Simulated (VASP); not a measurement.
# B6As with r2SCAN: from relaxation to properties

Wanted: the relaxed cell of B6As and its properties. The steps: relaxing cell and atoms (r2SCAN), single point with fields (r2SCAN), band structure (r2SCAN), total and projected DOS (r2SCAN), volume scan with r2SCAN, fit for r2SCAN and independent-particle dielectric function (r2SCAN). The start is a computed cell from the Materials Project.

Main program and level: VASP 6.6.1; r2SCAN; plane waves and PAW (B, As).

**1. Starting point**

Before any relaxation, the start is as follows. It takes space group R-3m (No. 166, trigonal). The conventional cell has a = 6.137 Å, b = 6.137 Å, c = 11.895 Å, α = 90.00°, β = 90.00°, γ = 120.00°. B has 6 B at 1.77 to 1.90 Å nearest. Nearest to B lie 5 B at 1.73 to 1.81 Å and 1 As at 2.00 Å. As has 3 B at 2.00 Å and 1 As at 2.39 Å nearest. Farther neighbours are not listed.

As a file:

```
B As
1.0
     3.06842    1.77155    3.96494
    -3.06842    1.77155    3.96494
     0.00000   -3.54311    3.96494
B As
12 2
Direct
  0.01529 0.01529 0.32488
  0.01529 0.32488 0.01529
  0.82186 0.27249 0.82186
  0.82186 0.82186 0.27249
  0.27249 0.82186 0.82186
  0.72751 0.17814 0.17814
  0.17814 0.72751 0.17814
  0.17814 0.17814 0.72751
  0.98471 0.67512 0.98471
  0.98471 0.98471 0.67512
  0.67512 0.98471 0.98471
  0.32488 0.01529 0.01529
  0.60055 0.60055 0.60055
  0.39945 0.39945 0.39945
```

**2. Relaxing cell and atoms (r2SCAN)**

Properties are meant for the cell that this level of theory prefers, so cell and atoms are relaxed first (ISIF = 3) until forces and stress are small; EDIFFG sets the threshold. r2SCAN adds the kinetic-energy density, costs more than a GGA and is run with LASPH.

INCAR reads:

```
SYSTEM = B6As
PREC = Accurate
ENCUT = 420
EDIFF = 1E-06
NELM = 100
ISMEAR = 0
SIGMA = 0.05
LREAL = .FALSE.
ALGO = Normal
METAGGA = R2SCAN
LASPH = .TRUE.
NBANDS = 37
LORBIT = 11
LWAVE = .FALSE.
LCHARG = .FALSE.
KPAR = 8
IBRION = 2
NSW = 60
ISIF = 3
EDIFFG = -0.01
```

POSCAR reads:

```
B6As
1.0
    3.0684222178      1.7715543935      3.9649353976
   -3.0684222178      1.7715543935      3.9649353976
    0.0000000000     -3.5431087869      3.9649353976
B As
12 2
Direct
    0.0152897200      0.0152897200      0.3248784800
    0.0152897200      0.3248784800      0.0152897200
    0.8218557000      0.2724864900      0.8218557000
    0.8218557000      0.8218557000      0.2724864900
    0.2724864900      0.8218557000      0.8218557000
    0.7275135100      0.1781443000      0.1781443000
    0.1781443000      0.7275135100      0.1781443000
    0.1781443000      0.1781443000      0.7275135100
    0.9847102800      0.6751215200      0.9847102800
    0.9847102800      0.9847102800      0.6751215200
    0.6751215200      0.9847102800      0.9847102800
    0.3248784800      0.0152897200      0.0152897200
    0.6005523500      0.6005523500      0.6005523500
    0.3994476500      0.3994476500      0.3994476500
```

KPOINTS reads:

```
Automatic mesh
0
Gamma
6 6 6
0 0 0
```

The projector-augmented-wave data sets are B and As (PBE family, release 64).

Launch:

```
$ mpirun -np 8 vasp_std
```

Output:

```text
[banner, memory and clock lines left out]
running    8 mpi-ranks, on    1 nodes
 distrk:  each k-point on    1 cores,    8 groups
 distr:  one band on    1 cores,    1 groups

 POSCAR found type information on POSCAR B As
 POSCAR found :  2 types and      14 ions
|                                                                             |
|           W    W    AA    RRRRR   N    N  II  N    N   GGGG   !!!           |
|           W    W   A  A   R    R  NN   N  II  NN   N  G    G  !!!           |
|           W    W  A    A  R    R  N N  N  II  N N  N  G       !!!           |
|           W WW W  AAAAAA  RRRRR   N  N N  II  N  N N  G  GGG   !            |
|           WW  WW  A    A  R   R   N   NN  II  N   NN  G    G                |
|           W    W  A    A  R    R  N    N  II  N    N   GGGG   !!!           |
|                                                                             |
|     For optimal performance we recommend to set                             |
|       NCORE = 2 up to number-of-cores-per-socket                            |
|     NCORE specifies how many cores store one orbital (NPAR=cpu/NCORE).      |
|     This setting can greatly improve the performance of VASP for DFT.       |
|     The default, NCORE=1 might be grossly inefficient on modern             |
|     multi-core architectures or massively parallel machines. Do your        |
|     Unfortunately you need to use the default for GW and RPA                |
|     calculations (for HF NCORE is supported but not extensively tested      |
|     yet).                                                                   |
|                                                                             |

|                                                                             |
|               ----> ADVICE to this user running VASP <----                  |
|                                                                             |
|     You enforced a specific xc type in the INCAR file but a different       |
|     [... a line on the potential file left out ...]
|     I HOPE YOU KNOW WHAT YOU ARE DOING!                                     |
|                                                                             |

 LDA part: xc-table for (None), standard interpolation
 POSCAR, INCAR and KPOINTS ok, starting setup
 FFT: planning ... GRIDC
 FFT: planning ... GRID_SOFT
 FFT: planning ... GRID
 WAVECAR not read
 entering main loop
       N       E                     dE             d eps       ncg     rms          rms(c)
DAV:   1     0.655834809963E+02    0.65583E+02   -0.18647E+04  2368   0.974E+02
DAV:   2    -0.125609624340E+03   -0.19119E+03   -0.18069E+03  3086   0.198E+02
DAV:   3    -0.133602686291E+03   -0.79931E+01   -0.79247E+01  3064   0.379E+01
DAV:   4    -0.133676763964E+03   -0.74078E-01   -0.73972E-01  3110   0.383E+00
DAV:   5    -0.133677495771E+03   -0.73181E-03   -0.73166E-03  3126   0.365E-01    0.130E+01
DAV:   6    -0.120951265651E+03    0.12726E+02   -0.77818E+00  2712   0.146E+01    0.760E+00
DAV:   7    -0.120461093349E+03    0.49017E+00   -0.35204E+00  3080   0.894E+00    0.283E+00
DAV:   8    -0.120461158086E+03   -0.64737E-04   -0.64451E-01  2775   0.389E+00    0.118E+00
DAV:   9    -0.120458549675E+03    0.26084E-02   -0.30455E-02  2907   0.840E-01    0.692E-01
DAV:  10    -0.120458958787E+03   -0.40911E-03   -0.87685E-03  2922   0.461E-01    0.151E-01
DAV:  11    -0.120458925212E+03    0.33575E-04   -0.15050E-03  2790   0.198E-01    0.702E-02
DAV:  12    -0.120458934359E+03   -0.91470E-05   -0.18795E-04  2899   0.716E-02    0.117E-02
DAV:  13    -0.120458937209E+03   -0.28496E-05   -0.19719E-05  2920   0.220E-02    0.731E-03
DAV:  14    -0.120458937153E+03    0.55528E-07   -0.18499E-06  2432   0.869E-03
   1 F= -.12045894E+03 E0= -.12045894E+03  d E =-.120459E+03
 curvature:   0.00 expect dE= 0.000E+00 dE for cont linesearch  0.000E+00
 trial: gam= 0.00000 g(F)=  0.273E-03 g(S)=  0.299E-04 ort = 0.000E+00 (trialstep = 0.100E+01)
 search vector abs. value=  0.303E-03
 bond charge predicted
       N       E                     dE             d eps       ncg     rms          rms(c)
DAV:   1    -0.120458996986E+03   -0.59777E-04   -0.10927E-02  2548   0.503E-01    0.352E-02
DAV:   2    -0.120459033949E+03   -0.36963E-04   -0.42304E-04  3008   0.952E-02    0.198E-02
DAV:   3    -0.120459028177E+03    0.57722E-05   -0.15388E-05  2926   0.200E-02    0.907E-03
DAV:   4    -0.120459027413E+03    0.76471E-06   -0.55915E-06  2856   0.101E-02
   2 F= -.12045903E+03 E0= -.12045903E+03  d E =-.902591E-04
[...]
3 F= -.12045904E+03 E0= -.12045904E+03  d E =-.106298E-03
 curvature:  -0.36 expect dE=-0.307E-04 dE for cont linesearch -0.405E-08
 trial: gam= 0.28643 g(F)=  0.567E-04 g(S)=  0.283E-04 ort =-0.184E-05 (trialstep = 0.945E+00)
 search vector abs. value=  0.109E-03
 bond charge predicted
       N       E                     dE             d eps       ncg     rms          rms(c)
DAV:   1    -0.120459082351E+03   -0.38493E-04   -0.25294E-03  2483   0.235E-01    0.115E-02
DAV:   2    -0.120459089408E+03   -0.70576E-05   -0.70116E-05  3032   0.376E-02    0.853E-03
DAV:   3    -0.120459089508E+03   -0.99638E-07   -0.52475E-06  2924   0.112E-02
   4 F= -.12045909E+03 E0= -.12045909E+03  d E =-.460562E-04
 trial-energy change:   -0.000046  1 .order   -0.000044   -0.000080   -0.000008
 step:   1.0547(harm=  1.0547)  dis= 0.00087  next Energy=  -120.459088 (dE=-0.446E-04)
 reached required accuracy - stopping structural energy minimisation
```

It took 92 s on 8 MPI ranks of AMD EPYC 9R45, shared host; peak memory 2.2 GiB; 12 min of CPU time.

Lines that name or quote the potential files are left out of all logs, and their timing lines are given in words.

From OUTCAR (step 2):

```text
ion  position               nearest neighbor table
   1  0.015  0.015  0.325-  10 1.77   7 1.78   6 1.78   4 1.81   2 1.90  12 1.90
   2  0.015  0.325  0.015-   9 1.77   8 1.78   6 1.78   3 1.81  12 1.90   1 1.90
   3  0.822  0.272  0.822-   8 1.73   6 1.73  10 1.78  11 1.78   2 1.81  13 2.00
   4  0.822  0.822  0.272-   6 1.73   7 1.73   9 1.78  11 1.78   1 1.81  13 2.00
   5  0.272  0.822  0.822-   8 1.73   7 1.73  10 1.78   9 1.78  12 1.81  13 2.00
   6  0.728  0.178  0.178-   4 1.73   3 1.73   1 1.78   2 1.78  11 1.81  14 2.00
   7  0.178  0.728  0.178-   4 1.73   5 1.73   1 1.78  12 1.78   9 1.81  14 2.00
   8  0.178  0.178  0.728-   3 1.73   5 1.73   2 1.78  12 1.78  10 1.81  14 2.00
   9  0.985  0.675  0.985-   2 1.77   4 1.78   5 1.78   7 1.81  11 1.90  10 1.90
  10  0.985  0.985  0.675-   1 1.77   3 1.78   5 1.78   8 1.81   9 1.90  11 1.90
  11  0.675  0.985  0.985-  12 1.77   4 1.78   3 1.78   6 1.81   9 1.90  10 1.90
  12  0.325  0.015  0.015-  11 1.77   8 1.78   7 1.78   5 1.81   2 1.90   1 1.90
  13  0.601  0.601  0.601-   3 2.00   5 2.00   4 2.00  14 2.39
  14  0.399  0.399  0.399-   6 2.00   7 2.00   8 2.00  13 2.39

  LATTYP: Found a trigonal (rhomboedric) cell.
 ALAT       =     5.3173614305
 COS(alpha) =     0.3340097504

 Subroutine GETGRP returns: Found 12 space group operations
 (whereof 12 operations were pure point group operations)

The static configuration has the point symmetry D_3d.

 Found     32 irreducible k-points:

   k-points           NKPTS =     32   k-points in BZ     NKDIM =     32   number of bands    NBANDS=     37

   dimension x,y,z NGX =    36 NGY =   36 NGZ =   36
   dimension x,y,z NGXF=    72 NGYF=   72 NGZF=   72

   ENCUT  =  420.0 eV  30.87 Ry    5.56 a.u.   8.89  8.89  8.89*2*pi/ulx,y,z

   NELECT =      46.0000    total number of electrons

 k-points in reciprocal lattice and weights: Automatic mesh
   0.00000000  0.00000000  0.00000000       0.005
   0.16666667 -0.00000000  0.00000000       0.028
   0.33333333 -0.00000000 -0.00000000       0.028
   0.50000000 -0.00000000 -0.00000000       0.014
   0.16666667  0.16666667  0.00000000       0.028
   0.33333333  0.16666667 -0.00000000       0.056
   0.50000000  0.16666667  0.00000000       0.056
  -0.33333333  0.16666667  0.00000000       0.056
  -0.16666667  0.16666667  0.00000000       0.028
[...]
-0.33333333  0.50000000  0.33333333       0.028
   0.50000000  0.50000000  0.50000000       0.005

 average (electrostatic) potential at core
       1 -27.6286       2 -27.6286       3 -27.9834       4 -27.9834       5 -27.9834
       6 -27.9834       7 -27.9834       8 -27.9834       9 -27.6286      10 -27.6286
      11 -27.6286      12 -27.6286      13 -53.7094      14 -53.7094

 E-fermi :   4.6389

 k-point     1 :       0.0000    0.0000    0.0000
  band No.  band energies     occupation
    ...
     19       3.0201      2.00000
     20       4.1710      2.00000
     21       4.1710      2.00000
     22       4.3052      2.00000
     23       4.3052      2.00000
     24       9.1630      0.00000
     25       9.4700      0.00000
     26       9.4700      0.00000
     27       9.6737      0.00000
     28      10.6197      0.00000
    ...

 k-point     2 :       0.1667   -0.0000    0.0000
  band No.  band energies     occupation
    ...
     19       3.3931      2.00000
     20       3.7519      2.00000
     21       3.9147      2.00000
     22       4.0043      2.00000
     23       4.3147      2.00000
     24       8.8654      0.00000
     25       9.3111      0.00000
     26       9.7688      0.00000
     27       9.8663      0.00000
     28      10.6516      0.00000
    ...

 k-point     3 :       0.3333   -0.0000   -0.0000
  band No.  band energies     occupation
    ...
     19       2.6147      2.00000
     20       2.6941      2.00000
     21       3.4269      2.00000
     22       3.7024      2.00000
     23       4.3001      2.00000
     24       7.9312      0.00000
     25       9.2410      0.00000
     26       9.4411      0.00000
     27       9.9214      0.00000
     28      10.6772      0.00000
    ...

  Total       -0.0031280     -0.0031280      0.0549639      0.0000000      0.0000000      0.0000000
  in kB       -0.0387476     -0.0387476      0.6808473      0.0000000      0.0000000      0.0000000
  external PRESSURE =       0.2011173 kB  Pullay stress =       0.0000000 kB

  energy-cutoff  :      420.00
  volume of cell :      129.34
      direct lattice vectors                 reciprocal lattice vectors
     3.068197472  1.771424636  3.966257078     0.162962132  0.094086231  0.084042291
    -3.068197472  1.771424636  3.966257078    -0.162962132  0.094086231  0.084042291
     0.000000000 -3.542849273  3.966257078     0.000000000 -0.188172461  0.084042291

 POSITION                                       TOTAL-FORCE (eV/Angst)
 -----------------------------------------------------------------------------------
      0.00000     -1.09749      1.40919        -0.000000     -0.001172     -0.001815
     -0.95046      0.54875      1.40919        -0.001015      0.000586     -0.001815
      1.68476     -0.97270      7.60011         0.000830     -0.000479      0.000889
      0.00000      1.94539      7.60011        -0.000000      0.000958      0.000889
     -1.68476     -0.97270      7.60011        -0.000830     -0.000479      0.000889
      1.68476      0.97270      4.29866         0.000830      0.000479     -0.000889
     -1.68476      0.97270      4.29866        -0.000830      0.000479     -0.000889
      0.00000     -1.94539      4.29866        -0.000000     -0.000958     -0.000889
      0.95046     -0.54875     10.48958         0.001015     -0.000586      0.001815
      0.00000      1.09749     10.48958        -0.000000      0.001172      0.001815
     -0.95046     -0.54875     10.48958        -0.001015     -0.000586      0.001815
      0.95046      0.54875      1.40919         0.001015      0.000586     -0.001815
      0.00000      0.00000      7.14414        -0.000000      0.000000      0.005401
      0.00000      0.00000      4.75463        -0.000000     -0.000000     -0.005401
 -----------------------------------------------------------------------------------
    total drift:                               -0.000000     -0.000000      0.000000

  FREE ENERGIE OF THE ION-ELECTRON SYSTEM (eV)
  ---------------------------------------------------
  free  energy   TOTEN  =      -120.4590895081 eV

  energy  without entropy=     -120.4590895081  energy(sigma->0) =     -120.45908951

 reached required accuracy - stopping structural energy minimisation

 total charge
# of ion       s       p       d       tot
------------------------------------------
    1        0.684   1.268   0.000   1.953
    2        0.684   1.268   0.000   1.953
    3        0.698   1.384   0.000   2.082
    4        0.698   1.384   0.000   2.082
    5        0.698   1.384   0.000   2.082
    6        0.698   1.384   0.000   2.082
    7        0.698   1.384   0.000   2.082
    8        0.698   1.384   0.000   2.082
    9        0.684   1.268   0.000   1.953
   10        0.684   1.268   0.000   1.953
   11        0.684   1.268   0.000   1.953
   12        0.684   1.268   0.000   1.953
   13        1.180   1.732   0.088   3.000
   14        1.180   1.732   0.088   3.000
--------------------------------------------------
tot         10.655  19.379   0.175  30.209

[... 3 further parts left out ...]
```

CONTCAR:

```
B6As
   1.00000000000000
     3.0681974717990985    1.7714246363358817    3.9662570783696465
    -3.0681974717990985    1.7714246363358817    3.9662570783696465
     0.0000000000000000   -3.5428492725717375    3.9662570783696314
  B               As
    12     2
Direct
     0.0151726853558138    0.0151726853558138    0.3249499671881055
     0.0151726853558138    0.3249499671881055    0.0151726853558138
     0.8217650318305121    0.2726610933413918    0.8217650318305121
     0.8217650318305121    0.8217650318305121    0.2726610933413918
     0.2726610933413918    0.8217650318305121    0.8217650318305121
     0.7273389066586082    0.1782349681694878    0.1782349681694878
     0.1782349681694878    0.7273389066586082    0.1782349681694878
     0.1782349681694878    0.1782349681694878    0.7273389066586082
     0.9848273146441863    0.6750500328118946    0.9848273146441863
     0.9848273146441863    0.9848273146441863    0.6750500328118946
     0.6750500328118946    0.9848273146441863    0.9848273146441863
     0.3249499671881055    0.0151726853558138    0.0151726853558138
     0.6004097804635740    0.6004097804635740    0.6004097804635740
     0.3995902195364260    0.3995902195364260    0.3995902195364260
```

The gap is read on the k-mesh alone, so it is an upper bound where the band edges lie off the mesh. The PAW data sets were made with PBE, which is usual practice but a small mismatch for other functionals. The run keeps the 12 symmetry operations of its start, so it cannot find a distortion of lower symmetry.

Little changed from the start: no atom moved by 0.005 Å and no cell edge by 0.1 %.

Numbers from this step:

- electrons: 46
- bands: 37
- irreducible k points: 32
- symmetry operations: 12
- free energy (TOTEN): -120.4591 eV
- Fermi energy: 4.639 eV
- pressure: 0.02011 GPa
- metallic: no
- valence top at k: 0.5, 0.5, 0.5
- conduction bottom at k: 0.5, 0, 0
- least direct gap at k: 0.5, 0.5, 0.5
- SCF cycles over all ionic steps: 24
- gap on the k-mesh: 2.879 eV
- least direct gap on the k-mesh: 2.966 eV

It ends with a largest force of 0.005 eV/Å and a pressure of 0.02 GPa.

(Continued in part 2 of 6.)

[Lines on the potential files, build, host, timing and source positions are cut from VASP's logs without a mark.]

[Logs are printed without paths, hosts, clocks, repeated set-up lines and the standing remarks that a program may print on its own settings, such as how far it seeks lower states.]

[Hosts, paths, dates, database ids (printed as entryN), source tags and the programs' standing remarks are cut or masked in the printed files.]

[A measured line is paired with the nearest computed mode of its activity, which favours agreement.]

[In band tables of VASP the shares of atoms and orbitals are scaled to a sum of 1 inside the atoms' spheres.]
